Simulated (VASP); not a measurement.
Level of theory: PBEsol GGA, VASP's PBE PAW potentials (set 64) (plane waves; VASP 6.6.1).

Input for VASP

KPOINTS:
```
k-points along high-symmetry lines
10
Line-mode
Reciprocal
  0.000000   0.000000   0.000000 ! GAMMA
  0.500000   0.000000   0.000000 ! M

  0.500000   0.000000   0.000000 ! M
  0.333333   0.333333   0.000000 ! K

  0.333333   0.333333   0.000000 ! K
  0.000000   0.000000   0.000000 ! GAMMA

  0.000000   0.000000   0.000000 ! GAMMA
  0.000000   0.000000   0.500000 ! A

  0.000000   0.000000   0.500000 ! A
  0.500000   0.000000   0.500000 ! L

  0.500000   0.000000   0.500000 ! L
  0.333333   0.333333   0.500000 ! H

  0.333333   0.333333   0.500000 ! H
  0.000000   0.000000   0.500000 ! A

  0.500000   0.000000   0.500000 ! L
  0.500000   0.000000   0.000000 ! M

  0.333333   0.333333   0.500000 ! H
  0.333333   0.333333   0.000000 ! K
```

### POSCAR
```
RuS
1
    3.4415423138    -0.0000000000     0.0000000000
   -1.7207711568     2.9804633343    -0.0000000000
    0.0000000000    -0.0000000000     5.4300708594
Ru S
2 2
Direct
  0.0000000000   0.0000000000   0.0000000000
  0.0000000000   0.0000000000   0.5000000000
  0.3333330000   0.6666670000   0.2500000000
  0.6666670000   0.3333330000   0.7500000000
```

### INCAR
```
SYSTEM = RuS
PREC = Accurate
ENCUT = 400
EDIFF = 1E-7
NELM = 100
ALGO = Normal
LREAL = .FALSE.
LASPH = .TRUE.
ISMEAR = 0
SIGMA = 0.05
GGA = PS
LMAXMIX = 4
LWAVE = .FALSE.
LCHARG = .FALSE.
LORBIT = 11
ICHARG = 11
```

POTCAR, in this order: Ru_pv S (PBE.64 set). Program: vasp_std. Read from the step before: CHGCAR.

Output

File OUTCAR:
```
 ion  position               nearest neighbor table
   1  0.000  0.000  0.000-   3 2.41   4 2.41   4 2.41   3 2.41   4 2.41   3 2.41   2 2.72   2 2.72
  LATTYP: Found a hexagonal cell.
 ALAT       =     3.4415423138
 C/A-ratio  =     1.5778015681
 Subroutine PRICEL returns:
 Original cell was already a primitive cell.
 Subroutine GETGRP returns: Found 24 space group operations
The static configuration has the point symmetry D_3d.
 The point group associated with its full space group is D_6h.
The dynamic configuration has the point symmetry D_3d.
 Subroutine INISYM returns: Found 24 space group operations
   k-points           NKPTS =     90   k-points in BZ     NKDIM =     90   number of bands    NBANDS=     24
   number of dos      NEDOS =    301   number of ions     NIONS =      4
   total plane-waves  NPLWV =  20736
   dimension x,y,z NGX =    24 NGY =   24 NGZ =   36
   dimension x,y,z NGXF=    48 NGYF=   48 NGZF=   72
   ions per type =               2   2
   PREC   = accura    normal or accurate (medium, high low for compatibility)
   ISTART =      0    job   : 0-new  1-cont  2-samecut
   ICHARG =     11    charge: 1-file 2-atom 10-const
   ISPIN  =      1    spin polarized calculation?
   LNONCOLLINEAR =      F non collinear calculations
   LSORBIT =      F    spin-orbit coupling
   INIWAV =      1    electr: 0-lowe 1-rand  2-diag
   ENCUT  =  400.0 eV  29.40 Ry    5.42 a.u.   5.61  5.61  8.86*2*pi/ulx,y,z
   NELM   =    100;   NELMIN=  2; NELMDL= -5     # of ELM steps
   EDIFF  = 0.1E-06   stopping-criterion for ELM
   LREAL  =      F    real-space projection
   NLSPLINE    = F    spline interpolate recip. space projectors
   LMAXMIX     =    4 max onsite mixed and CHGCAR
   VOSKOWN=      0    Vosko Wilk Nusair interpolation
   EDIFFG = 0.1E-05   stopping-criterion for IOM
   NSW    =      0    number of steps for IOM
   NBLOCK =      1;   KBLOCK =      1    inner block; outer block
   IBRION =     -1    ionic relax: 0-MD 1-quasi-New 2-CG
   NFREE  =      0    steps in history (QN), initial steepest desc. (CG)
   ISIF   =      2    stress and relaxation
   ISYM   =      2    0-nonsym 1-usesym 2-fastsym
   TEIN   =    0.0    initial temperature
...
```

### OSZICAR
```
       N       E                     dE             d eps       ncg     rms          rms(c)
DAV:   1     0.324199054794E+03    0.32420E+03   -0.20419E+04  4672   0.138E+03
DAV:   2    -0.180063770634E+02   -0.34221E+03   -0.33818E+03  5168   0.417E+02
DAV:   3    -0.297697813349E+02   -0.11763E+02   -0.11635E+02  5112   0.766E+01
DAV:   4    -0.299572319587E+02   -0.18745E+00   -0.18729E+00  5048   0.947E+00
DAV:   5    -0.299618525121E+02   -0.46206E-02   -0.46203E-02  5352   0.134E+00
DAV:   6    -0.299620600272E+02   -0.20752E-03   -0.20751E-03  5416   0.238E-01
DAV:   7    -0.299620636249E+02   -0.35977E-05   -0.35961E-05  5560   0.294E-02
DAV:   8    -0.299620637742E+02   -0.14936E-06   -0.15128E-06  4688   0.448E-03
DAV:   9    -0.299620637827E+02   -0.84783E-08   -0.77016E-08  3976   0.958E-04
   1 F= -.29962064E+02 E0= -.29960601E+02  d E =-.292622E-02
```

**OUTCAR**
```
 val. band max:       11.0245611922   @ k =   0.1111   0.0000   0.0000

 cond. band min:      11.0511264882   @ k =   0.3704   0.2593   0.0000



 k-point     1 :       0.0000    0.0000    0.0000
  band No.  band energies     occupation
      1     -31.9541      2.00000
      2     -31.4054      2.00000
      3     -31.4027      2.00000
      4     -31.4027      2.00000
      5     -31.3418      2.00000
      6     -31.3418      2.00000
      7      -5.1108      2.00000
      8      -2.8186      2.00000
      9       2.7434      2.00000
     10       4.5691      2.00000
     11       4.5691      2.00000
     12       6.3930      2.00000
     13       8.0491      2.00000
     14       8.0491      2.00000
     15       8.4804      2.00000
     16       8.4804      2.00000
     17       8.8052      2.00000
     18       8.8052      2.00000
     19       9.1572      2.00000
     20      10.7475      2.00000
     21      10.7475      2.00000
     22      13.3464      0.00000
     23      14.4159      0.00000
     24      15.2642      0.00000

 k-point     2 :       0.0556    0.0000    0.0000
  band No.  band energies     occupation
      1     -31.9538      2.00000
      2     -31.4058      2.00000
      3     -31.4056      2.00000
      4     -31.4035      2.00000
      5     -31.3442      2.00000
      6     -31.3426      2.00000
      7      -5.0694      2.00000
      8      -2.8339      2.00000
      9       2.7990      2.00000
     10       4.5804      2.00000
     11       4.5878      2.00000
     12       6.3712      2.00000
     13       7.7579      2.00000
     14       7.8315      2.00000
     15       8.0521      2.00000
     16       8.5196      2.00000
     17       8.9584      2.00000
     18       9.0549      2.00000
     19       9.5811      2.00000
     20      10.7416      2.00000
     21      10.7860      2.00000
     22      13.3264      0.00000
     23      14.3989      0.00000
     24      15.1184      0.00000

...
```

The density is held fixed in this step, so its total energy and stress have no physical meaning. The bands are those of a metal: the "val. band max" and "cond. band min" lines give only the highest filled and lowest empty levels among the sampled k-points, and the small distance between them is no band gap.

The structure was generated: RuS was put into the NiAs type type (P6_3/mmc), which need not be its known phase. It was relaxed first, which changed the volume by -28 %.
